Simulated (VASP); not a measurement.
Output of a VASP run:

**OSZICAR**
```
       N       E                     dE             d eps       ncg     rms          rms(c)
DAV:   1     0.593253034946E+02    0.59325E+02   -0.52350E+03   576   0.101E+03
DAV:   2    -0.225016336798E+01   -0.61575E+02   -0.56392E+02   696   0.135E+02
DAV:   3    -0.681380218888E+01   -0.45636E+01   -0.44649E+01   736   0.395E+01
DAV:   4    -0.689600402976E+01   -0.82202E-01   -0.82076E-01   688   0.603E+00
DAV:   5    -0.689727639916E+01   -0.12724E-02   -0.12722E-02   708   0.915E-01    0.422E+00
DAV:   6    -0.631846008151E+01    0.57882E+00   -0.93910E-01   624   0.460E+00    0.253E+00
DAV:   7    -0.623499166889E+01    0.83468E-01   -0.55011E-01   684   0.372E+00    0.110E+00
DAV:   8    -0.624134047004E+01   -0.63488E-02   -0.24347E-02   632   0.119E+00    0.683E-02
DAV:   9    -0.624128735415E+01    0.53116E-04   -0.64627E-04   680   0.193E-01    0.313E-02
DAV:  10    -0.624136312748E+01   -0.75773E-04   -0.12157E-04   656   0.877E-02    0.138E-02
DAV:  11    -0.624137458936E+01   -0.11462E-04   -0.19000E-05   640   0.332E-02    0.516E-03
DAV:  12    -0.624137512598E+01   -0.53662E-06   -0.35476E-06   700   0.114E-02    0.189E-03
DAV:  13    -0.624137510903E+01    0.16957E-07   -0.38945E-07   660   0.425E-03
   1 F= -.62413751E+01 E0= -.62413751E+01  d E =0.000000E+00
```

### OUTCAR
```
------------------------ aborting loop because EDIFF is reached ----------------------------------------
  FORCE on cell =-STRESS in cart. coord.  units (eV):
  Direction    XX          YY          ZZ          XY          YZ          ZX
  --------------------------------------------------------------------------------------
  Total       -0.0059879     -0.0059879      0.0148585      0.0000000      0.0000000      0.0000000
  in kB       -0.0725476     -0.0725476      0.1800198      0.0000000      0.0000000      0.0000000
  external PRESSURE =       0.0116415 kB  Pullay stress =       0.0000000 kB
  volume of cell :      132.24
      direct lattice vectors                 reciprocal lattice vectors
     2.291237860 -3.968540547  0.000000000     0.218222651 -0.125990901  0.000000000
     2.291237860  3.968540547  0.000000000     0.218222651  0.125990901  0.000000000
     0.000000000  0.000000000  7.271658754     0.000000000  0.000000000  0.137520205
 POSITION                                       TOTAL-FORCE (eV/Angst)
 -----------------------------------------------------------------------------------
      0.00000      0.00000      0.00000         0.000000      0.000000      0.000000
      2.29124      1.32285      4.59944         0.000000      0.000000     -0.014824
      2.29124     -1.32285      2.67222         0.000000      0.000000      0.014824
      2.29124      1.32285      1.65133         0.000000      0.000000     -0.014695
      2.29124     -1.32285      5.62033        -0.000000     -0.000000      0.014695
 -----------------------------------------------------------------------------------
    total drift:                                0.000000      0.000000      0.000000
  FREE ENERGIE OF THE ION-ELECTRON SYSTEM (eV)
  ---------------------------------------------------
  free  energy   TOTEN  =        -6.2413751090 eV

  energy  without entropy=       -6.2413751090  energy(sigma->0) =       -6.24137511

 total charge

# of ion       s       p       d       tot
------------------------------------------
    1        0.154   0.097   0.019   0.270
    2        0.185   0.133   0.023   0.340
    3        0.185   0.133   0.023   0.340
    4        1.125   1.432   0.011   2.569
    5        1.125   1.432   0.011   2.569
--------------------------------------------------
tot          2.774   3.227   0.087   6.089

 Electric field gradients after diagonalization (V/A^2)
 (convention: |V_zz| > |V_xx| > |V_yy|)
----------------------------------------------------------------------
 ion       V_xx      V_yy      V_zz     asymmetry (V_yy - V_xx)/ V_zz
----------------------------------------------------------------------
   1      -0.681    -0.680     1.361       0.000
   2      -0.769    -0.769     1.538       0.000
   3      -0.769    -0.769     1.538       0.000
   4     -20.378   -20.377    40.755       0.000
   5     -20.378   -20.377    40.755       0.000
```
(Selected blocks of OUTCAR.)

### POSCAR
```
Mg3Sb2
1
    2.2912378602    -3.9685405472     0.0000000000
    2.2912378602     3.9685405472     0.0000000000
    0.0000000000     0.0000000000     7.2716587536
Mg Sb
3 2
Direct
  0.0000000000   0.0000000000   0.0000000000
  0.3333330000   0.6666670000   0.6325152911
  0.6666670000   0.3333330000   0.3674847089
  0.3333330000   0.6666670000   0.2270917473
  0.6666670000   0.3333330000   0.7729082527
```

**Question.** Reconstruct the remaining input files.

**Answer.** This is not unique; one that fits is the input of the run itself, optB88-vdW, plane waves, VASP's PBE PAW potentials (set 64).

### KPOINTS
```
Automatic mesh
0
Gamma
6 6 4
0 0 0
```

**INCAR**
```
SYSTEM = Mg3Sb2
PREC = Accurate; ENCUT = 520; LREAL = .False.
LASPH = .True.
EDIFF = 1E-7; NELM = 100; ALGO = Normal
LMAXMIX = 4
ISMEAR = -5
GGA = BO; LUSE_VDW = .True.; AGGAC = 0.0
PARAM1 = 0.1833333333; PARAM2 = 0.22
ISIF = 2
LWAVE = .False.; LCHARG = .True.; LORBIT = 11
NEDOS = 601
LEFG = .True.
```

POTCAR, in this order: Mg Sb (PBE.64 set). Program: vasp_std.

The compound is Mg3Sb2 in the a-la2o3 structure. It was relaxed first.
